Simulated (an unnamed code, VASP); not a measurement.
## Te2W (2H-WTe2 bilayer, 2H (AA')): VASP beside the unnamed code

Aim: how closely do two programs agree when they are given the same cell, functional and k mesh? Of the first pair: The structure shown is the start of the unnamed-code relaxation below; VASP solves that cell, so the two are compared at the walk's first step.

Main program and level: unnamed code; plane waves, with VASP 6.6.1 beside it; PBEsol with D3(BJ).

### 1. The starting structure

The cell holds 6 atoms: 4 Te and 2 W. Cell: a = 3.550 Å, b = 3.550 Å, c = 53.567 Å, α = 90.0°, β = 90.0°, γ = 120.0°. Vacuum lies along c.

Structure file:

```cif
data_structure
_symmetry_space_group_name_H-M 'P 1'
_symmetry_Int_Tables_number 1
_cell_length_a 3.5500
_cell_length_b 3.5500
_cell_length_c 53.5673
_cell_angle_alpha 90.000
_cell_angle_beta 90.000
_cell_angle_gamma 120.000
_cell_volume 584.64
loop_
_atom_site_label
_atom_site_type_symbol
_atom_site_fract_x
_atom_site_fract_y
_atom_site_fract_z
_atom_site_occupancy
Te1 Te 0.33333 0.66667 0.39483 1
Te2 Te 0.33333 0.66667 0.46920 1
Te3 Te 0.00000 0.00000 0.53080 1
Te4 Te 0.00000 0.00000 0.60517 1
W5 W 0.00000 0.00000 0.43201 1
W6 W 0.33333 0.66667 0.56799 1
```

### 2. The unnamed code: relaxation, PBEsol with D3(BJ)

The unnamed code runs on its default PAW (the set named soft_2) files.

The two programs are compared at the cell with which this relaxation starts, whose forces are those of its first step.

input.yaml

```yaml
crystal:
  lattice:
    - [3.55, 0.0, 0.0]
    - [-1.775, 3.0743901834, 0.0]
    - [0.0, 0.0, 53.5672636854]
  atoms:
    - { symbol: Te, position: [0.3333333333, 0.6666666667, 0.3948306959] }
    - { symbol: W, position: [0.0, 0.0, 0.4320141506] }
    - { symbol: Te, position: [0.3333333333, 0.6666666667, 0.4691976053] }
    - { symbol: Te, position: [0.0, 0.0, 0.5308023947] }
    - { symbol: W, position: [0.3333333333, 0.6666666667, 0.5679858494] }
    - { symbol: Te, position: [0.0, 0.0, 0.6051693041] }
  periodic: [true, true, false]
kpoints:
  mp_grid: { grid: [12, 12, 1] }
hamiltonian:
  xc: pbesol
  dispersion: d3bj
scf:
  occupations: { method: fermi_dirac, width: 0.05 }
  convergence: { dr2_threshold: 1.0e-09 }
relax:
  f_tol: 0.004
  max_steps: 90
  cell: {}
output:
  write_potential: true
  write_density: true
  volumetric_format: npy
```

Run with:

```console
$ dft run input.yaml --threads 4 --pin off --max-ram 12288MiB --backend cpu --events-out ev --progress --plain --runs-dir out
```

Numbers of over 12 decimals in the logs are rounded to 6 here.

The log of the run:

```text
Warning: relax.cell: scf.convergence.dr2_threshold = 1e-9 eV is looser than the 1.32656342382e-10 eV advised for a relaxation that steers and ends on the stress (1e-10 eV for each atom of the cell: 6, times the square of relax.cell.stress_2d_tol = 0.05 N/m over 21.3 Å (the atoms' height at the walk's start and 5 Å past either face), 2.351e-2 GPa, over a crystal's default 0.05). What an SCF threshold leaves in a stress goes as its square root, and in the free energy as the threshold itself, and one threshold admits the most on a small cell: [figures from the program's tests cut] Set scf.convergence.dr2_threshold to 1.32656342382e-10 eV or tighter. [rest of the remark cut]
Engine: dft, x86_64-unknown-linux-gnu
Pseudopotentials: kind: paw
Pseudopotential: Te, paw, valence charge 16, recommended cutoff 420 eV (normal), Te.paw
Pseudopotential: W, paw, valence charge 14, recommended cutoff 420 eV (normal), W.paw
Functional definition: PBEsol
  exchange = pbesol_x
  correlation = pbesol_c
Crystal: 6 atoms, lattice volume = 584.638 Å³
Basis set: ecut = 420 eV, 11297 PW (Γ), exchange–correlation on 48×48×720 points (8 copies of the dense FFT grid, shifted against one another)
Bands: 56, of which v1, the nominal top of the filled ones, is band 46 counted from 1 (45 counted from 0)
Symmetry: 12 space group operations
Space group: P-3m1 (ITA 164), of the structure as read, at distance tolerance 8.4e-5 Å
k-points: 19 of 144
Non-local potential: Te, projectors of the file, l = 0: 2, l = 1: 2, l = 2: 2, l = 3: 2
Non-local potential: W, projectors of the file, l = 0: 3, l = 1: 2, l = 2: 2, l = 3: 1
PAW form: soft (Blöchl's): semilocal exchange-correlation on the pseudo side does not see the compensation charge
PAW frozen core: Te, regenerated for the run's functional, and the local potential with it (the file was generated under x = pbe(κ = 0.804, μ = 0.219515), c = pbe(β = 0.066725))
PAW frozen core: W, regenerated for the run's functional, and the local potential with it (the file was generated under x = pbe(κ = 0.804, μ = 0.219515), c = pbe(β = 0.066725))
PAW one-centre angular grid: Te, 590 points (default); XC on 64 Gauss nodes
PAW one-centre angular grid: W, 590 points (default); XC on 64 Gauss nodes
Initial density: superposition of atomic densities (neutral atoms: chi_scale 0, normalization atom), corrected by the library's trained network
Initial wavefunctions: pseudopotential atomic-orbital guess
Functional: x = pbesol(κ = 0.804, μ = 0.123457), c = pbesol(β = 0.046)
SCF iter   1: F=—  HF=-48121.069304 eV  |F-HF|=—  |Δ(HF+E_count)|=         —  Δρ=2.58e-3  dr2=1.09e-1  ethr=1.77e-3  ⟨swp⟩=16.8  Hψ=6756  notcnv=0
preconditioner: auto → Resta (q_TF=auto, 2.005 Å⁻¹)  ε∞=2.7  [insulator: Δε(μ)=0.712 eV  Ē_g=7.013 eV  σ=0.050 eV  W_gap=1.00  n_scr=34 (ndim 8)  ℏωp=9.2 eV  f_vac=0.715  D(μ)=0.00/eV (n_scr^D=0)  ε∞_Penn≈2.7  vacuum switching on, ρ_ref=3.6e-3 e/Å³]
SCF iter   2: F=—  HF=-48121.080446 eV  |F-HF|=—  |Δ(HF+E_count)|=   1.11e-2  Δρ=2.00e-3  dr2=2.79e-1  ethr=1.18e-4  ⟨swp⟩=4.3  Hψ=2337  notcnv=0  defer=35
SCF iter   3: F=—  HF=-48121.064315 eV  |F-HF|=—  |Δ(HF+E_count)|=   1.61e-2  Δρ=1.12e-3  dr2=3.09e-2  ethr=1.18e-4  ⟨swp⟩=3.7  Hψ=1685  notcnv=0  defer=35
SCF iter   4: F=—  HF=-48121.064583 eV  |F-HF|=—  |Δ(HF+E_count)|=   2.68e-4  Δρ=6.13e-4  dr2=8.61e-3  ethr=3.36e-5  ⟨swp⟩=2.7  Hψ=1393  notcnv=0  defer=35
SCF iter   5: F=—  HF=-48121.063922 eV  |F-HF|=—  |Δ(HF+E_count)|=   6.61e-4  Δρ=1.88e-4  dr2=3.60e-4  ethr=9.36e-6  ⟨swp⟩=3.0  Hψ=1485  notcnv=0  defer=35
SCF iter   6: F=—  HF=-48121.064005 eV  |F-HF|=—  |Δ(HF+E_count)|=   8.30e-5  Δρ=5.44e-5  dr2=3.44e-5  ethr=3.92e-7  ⟨swp⟩=3.2  Hψ=1759  notcnv=0  defer=35
SCF iter   7: F=—  HF=-48121.064032 eV  |F-HF|=—  |Δ(HF+E_count)|=   2.66e-5  Δρ=2.14e-5  dr2=5.00e-6  ethr=3.74e-8  ⟨swp⟩=3.1  Hψ=1714  notcnv=0  defer=35
SCF iter   8: F=—  HF=-48121.064094 eV  |F-HF|=—  |Δ(HF+E_count)|=   6.23e-5  Δρ=5.41e-6  dr2=2.30e-7  ethr=5.43e-9  ⟨swp⟩=3.1  Hψ=1585  notcnv=0  defer=35
SCF iter   9: F=—  HF=-48121.064094 eV  |F-HF|=—  |Δ(HF+E_count)|=   2.84e-7  Δρ=1.21e-6  dr2=8.89e-9  ethr=2.50e-10  ⟨swp⟩=3.4  Hψ=1917  notcnv=0  defer=35
SCF iter  10: F=-48121.064094 eV  HF=-48121.064094 eV  |F-HF|=3.43e-9  |Δ(HF+E_count)|=   1.92e-8  Δρ=2.54e-7  dr2=5.11e-10  ethr=1.09e-12  ⟨swp⟩=11.3  Hψ=9235  notcnv=0
[...]
preconditioner: auto → Resta (q_TF=auto, 2.025 Å⁻¹)  ε∞=2.5  [insulator: Δε(μ)=0.916 eV  Ē_g=7.868 eV  σ=0.050 eV  W_gap=1.00  n_scr=34 (ndim 8)  ℏωp=9.5 eV  f_vac=0.731  D(μ)=0.00/eV (n_scr^D=0)  ε∞_Penn≈2.5  vacuum switching on, ρ_ref=4.5e-3 e/Å³]
[...]
SCF iter   7: F=—  HF=-48122.360616 eV  |F-HF|=—  |Δ(HF+E_count)|=   7.45e-8  Δρ=1.27e-6  dr2=2.79e-8  ethr=2.51e-10  ⟨swp⟩=3.4  Hψ=2337  notcnv=0
SCF iter   8: F=—  HF=-48122.360616 eV  |F-HF|=—  |Δ(HF+E_count)|=   8.93e-9  Δρ=2.91e-7  dr2=1.40e-9  ethr=3.03e-11  ⟨swp⟩=3.6  Hψ=1966  notcnv=0
SCF iter   9: F=-48122.360616 eV  HF=-48122.360616 eV  |F-HF|=1.69e-9  |Δ(HF+E_count)|=   2.26e-9  Δρ=1.12e-7  dr2=1.38e-10  ethr=1.09e-12  ⟨swp⟩=12.7  Hψ=8019  notcnv=0
SCF 6 converged in 9 iterations: F = -48122.360616 eV  dr2 = 1.38e-10
relax step   6: F+E_penalty+E_count = -48122.36061636 eV  Δ(F+E_penalty+E_count) = -3.674e-4 eV  max|allowed force component| = 2.485e-3 eV/Å  Δτ_max = 0.0103 Å  P = -0.014 N/m  Ω = 550.051 Å³  energy of the carried Pulay correction = +1.868e-3 eV  fix = [c, alpha, beta]  reactions: c -0.000 N/m  (9 SCF iters, accepted)
Initial wavefunctions: pseudopotential atomic-orbital guess (no wavefunctions were taken with the density)
iter 1 solved again at ethr=2.72e-7 eV; its pass at ethr=3.10e-3 eV (dr2=2.50e-4 eV) is discarded
SCF iter   1: F=—  HF=-48122.358737 eV  |F-HF|=—  |Δ(HF+E_count)|=         —  Δρ=4.47e-5  dr2=1.54e-6  ethr=2.72e-7  ⟨swp⟩=6.3  Hψ=11973  notcnv=0
preconditioner: auto → Resta (q_TF=auto, 2.025 Å⁻¹)  ε∞=2.5  [insulator: Δε(μ)=0.918 eV  Ē_g=7.868 eV  σ=0.050 eV  W_gap=1.00  n_scr=34 (ndim 8)  ℏωp=9.5 eV  f_vac=0.731  D(μ)=0.00/eV (n_scr^D=0)  ε∞_Penn≈2.5  vacuum switching on, ρ_ref=4.5e-3 e/Å³]
SCF iter   2: F=—  HF=-48122.358622 eV  |F-HF|=—  |Δ(HF+E_count)|=   1.15e-4  Δρ=2.23e-5  dr2=4.25e-7  ethr=1.68e-9  ⟨swp⟩=4.1  Hψ=2549  notcnv=0
SCF iter   3: F=—  HF=-48122.358622 eV  |F-HF|=—  |Δ(HF+E_count)|=   2.69e-7  Δρ=5.92e-6  dr2=5.38e-7  ethr=4.62e-10  ⟨swp⟩=3.1  Hψ=2287  notcnv=0
SCF iter   4: F=—  HF=-48122.358622 eV  |F-HF|=—  |Δ(HF+E_count)|=   5.45e-8  Δρ=2.77e-6  dr2=4.90e-8  ethr=4.62e-10  ⟨swp⟩=3.0  Hψ=1622  notcnv=0
SCF iter   5: F=—  HF=-48122.358622 eV  |F-HF|=—  |Δ(HF+E_count)|=   1.22e-9  Δρ=8.50e-7  dr2=2.50e-8  ethr=5.33e-11  ⟨swp⟩=3.4  Hψ=1789  notcnv=0
SCF iter   6: F=-48122.358622 eV  HF=-48122.358622 eV  |F-HF|=4.15e-10  |Δ(HF+E_count)|=   2.40e-9  Δρ=3.50e-7  dr2=3.98e-10  ethr=1.09e-12  ⟨swp⟩=16.5  Hψ=10041  notcnv=0
SCF 7 converged in 6 iterations: F = -48122.358622 eV  dr2 = 3.98e-10
relax step   7: F+E_penalty+E_count = -48122.35862226 eV  Δ(F+E_penalty+E_count) = +1.994e-3 eV  max|allowed force component| = 2.475e-3 eV/Å  Δτ_max = 0.0000 Å  P = -0.014 N/m  Ω = 550.051 Å³  fix = [c, alpha, beta]  reactions: c -0.000 N/m  stress off target by 1.40e-2 N/m on what of the cell is left free  SCF on the basis re-selected at this cell (its energy is not comparable with the rows above)  (6 SCF iters)
basis re-selected at this cell: Δ(F+E_penalty+E_count) = +1.994e-3 eV, ΔP = -0.000 N/m vs the last step (what re-selecting the basis moved, of the pressure what is left beyond the Pulay correction that the steps carried, after the strain that the cell walked since its last selection, with what the two solves' SCF thresholds leave and, on support functions, any second-order correction that the steps lacked; it is no m [...]
SCF converged after 6 iterations
Free energy (F): -48122.358622 eV
Harris-Foulkes:  -48122.358622 eV  (|F-HF|=4.15e-10)
Internal energy: -48122.358611 eV  (E = F + TS)
E sigma→0 (E₀):  -48122.358617 eV
Entropy (-TS):   -0.000011 eV (-0.002 meV/atom)
Fermi energy:    -4.126484 eV
--- Per-component energies (eV) ---
  E_band       = -2815.492159
  E_kinetic    = 1634.490050
  E_local      = -686283.213027  (includes V_loc(G=0)·N_el)
  E_nonlocal   = -1221.366541
  E_hartree    = 342866.784149
  E_xc         = -1027.872429
  E_vxc        = -899.291026  (∫ρ·V_xc dr)
  E_paw        = -35213.977192  (= ΣΔE_a)
  E_vpaw       = -1779.672557  (= ΣTr[D̂ρ^β])
  E_aug_tail   = -0.000880  (compensation charges beyond the density's cutoff)
  E_ewald      = 331123.646485
  E_disp       = -2.792070  (pairwise vdW)
  E_core_change = 1.942845  (= ΣΔE_core)
  E_smearing   = -0.000011  (= −TS)
  E_closure    = -0.000000  (closes the sum)
  Σ components = -48122.358622   (vs F -48122.358622, Δ=0.00e0)
--- Forces (eV/Å), atoms counted from 1 ---
  atom   1  Te    -0.00000000     0.00000000    -0.00006886
  atom   2  W      0.00000000    -0.00000000    -0.00247526
  atom   3  Te    -0.00000000     0.00000000    -0.00040057
  atom   4  Te     0.00000000    -0.00000000     0.00040057
  atom   5  W     -0.00000000     0.00000000     0.00247526
  atom   6  Te     0.00000000    -0.00000000     0.00006886
  max |Σ_I F_I| component: 1.85e-17 eV/Å
--- 2D stress c σ (N/m, compression-positive) ---
       -0.014039       0.000000      -0.000000
        0.000000      -0.014039       0.000000
       -0.000000       0.000000      -0.000000
  P = ½ c Tr σ = -0.0140 N/m
--- Band table (eV; the first three rows and the last of 19) ---
  k-point 0: bands = [... 42 lower, -5.4827, -5.4432, -5.4432, -4.5414, -1.4290, -1.4290, -1.2608, -1.2608, ... 6 higher]
  k-point 1: bands = [... 42 lower, -5.5994, -5.5117, -5.4740, -4.6078, -1.7933, -1.6869, -1.6358, -1.5444, ... 6 higher]
  k-point 2: bands = [... 42 lower, -5.8936, -5.6697, -5.5853, -5.0369, -2.6109, -2.4386, -2.1581, -2.0171, ... 6 higher]
  k-point 18: bands = [... 42 lower, -6.7024, -6.7024, -4.9016, -4.6243, -3.3349, -3.3349, -3.2102, -2.3935, ... 6 higher]
  the weakly bound empty levels are not read free of the cell's end (no_gap_told)
--- Relaxed structure (6 steps of the walk, 6 accepted, 1 SCFs on fresh bases) ---
  F+E_penalty+E_count = -48122.35862226 eV   max|allowed force component| = 2.475e-3 eV/Å   (the final SCF, on the basis selected at the relaxed cell)
  cell:  # Å, volume = 550.0506 Å³
    - [3.443391, 0, 0]
    - [-1.721695, 2.982064, 0]
    - [0, 0, 53.5672636854]
  atoms:
    - { symbol: Te, position: [0.333333, 0.666667, 0.403528] }
    - { symbol: W, position: [1.104313982632522e-17, -4.730265938965302e-17, 0.437570] }
    - { symbol: Te, position: [0.333333, 0.666667, 0.471668] }
    - { symbol: Te, position: [8.455518277099404e-18, -5.2477902488104637e-17, 0.528332] }
    - { symbol: W, position: [0.333333, 0.666667, 0.562430] }
    - { symbol: Te, position: [6.4478206712940155e-18, -5.649329769971544e-17, 0.596472] }
```

It took 51 s on 4 threads of Intel Xeon Platinum 8488C (Sapphire Rapids), shared host; peak memory 1.4 GiB.

(Part 1 of 2 ends here.)

[Lines on the potential files, build, host, timing and source positions are cut from VASP's logs without a mark.]

[Logs are printed without paths, hosts, clocks, repeated set-up lines and the standing remarks that a program may print on its own settings, such as how far it seeks lower states.]

[Hosts, paths, dates, database ids (printed as entryN), source tags and the programs' standing remarks are cut or masked in the printed files.]

[VASP runs that did not converge can be left out without a line of their own.]
